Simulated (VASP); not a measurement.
These are PBE GGA, VASP's PBE PAW potentials (set 64) (plane waves; VASP 6.6.1) values and carry that method's errors.

A VASP calculation is set up with these files.

**INCAR**
```
SYSTEM = Ag slab of Ge/Ag
PREC = Normal; ENCUT = 350; LREAL = Auto
LASPH = T; SYMPREC = 1E-4
EDIFF = 1E-6; NELM = 100; NELMIN = 4
ALGO = Normal; LMAXMIX = 4
ISMEAR = 1; SIGMA = 0.1
GGA = PE
LWAVE = F; LCHARG = F; LORBIT = 11
LVHAR = T
DIPOL = 0.5 0.5 0.5
LDIPOL = T; IDIPOL = 3
```

**POSCAR**
```
Ag slab of Ge/Ag
1
    8.0016200000     0.0000000000     0.0000000000
   -4.0008100000     6.9296060000     0.0000000000
    0.0000000000     0.0000000000    22.0840880000
Ag
28
Direct
  0.0000000000   0.0000000000   0.3420118794
  0.2380950000   0.0476190000   0.4472857571
  0.1904760000   0.2380950000   0.5527142429
  0.0000000000   0.0000000000   0.6579881206
  0.1428570000   0.4285710000   0.3420118794
  0.3809520000   0.4761900000   0.4472857571
  0.3333330000   0.6666670000   0.5527142429
  0.1428570000   0.4285710000   0.6579881206
  0.2857140000   0.8571430000   0.3420118794
  0.5238100000   0.9047620000   0.4472857571
  0.4761900000   0.0952380000   0.5527142429
  0.2857140000   0.8571430000   0.6579881206
  0.4285710000   0.2857140000   0.3420118794
  0.6666670000   0.3333330000   0.4472857571
  0.6190480000   0.5238100000   0.5527142429
  0.4285710000   0.2857140000   0.6579881206
  0.5714290000   0.7142860000   0.3420118794
  0.8095240000   0.7619050000   0.4472857571
  0.7619050000   0.9523810000   0.5527142429
  0.5714290000   0.7142860000   0.6579881206
  0.7142860000   0.1428570000   0.3420118794
  0.9523810000   0.1904760000   0.4472857571
  0.9047620000   0.3809520000   0.5527142429
  0.7142860000   0.1428570000   0.6579881206
  0.8571430000   0.5714290000   0.3420118794
  0.0952380000   0.6190480000   0.4472857571
  0.0476190000   0.8095240000   0.5527142429
  0.8571430000   0.5714290000   0.6579881206
```

### KPOINTS
```
Automatic mesh
0
Gamma
4 4 1
0 0 0
```

POTCAR, in this order: Ag (PBE.64 set). Program: vasp_std. Read from the step before: WAVECAR.

What will the output report for the number of irreducible k-points (NKPTS), largest plane-wave count, number of space-group operations, FFT grid (NGX, NGY, NGZ)?

| Quantity | Value |
|---|---|
| number of irreducible k-points (NKPTS) | 4 |
| largest plane-wave count | 18242 |
| number of space-group operations | 6 |
| FFT grid (NGX, NGY, NGZ) | 40 × 40 × 108 |

The cell is a thin slab with vacuum, built from Ag (fcc).
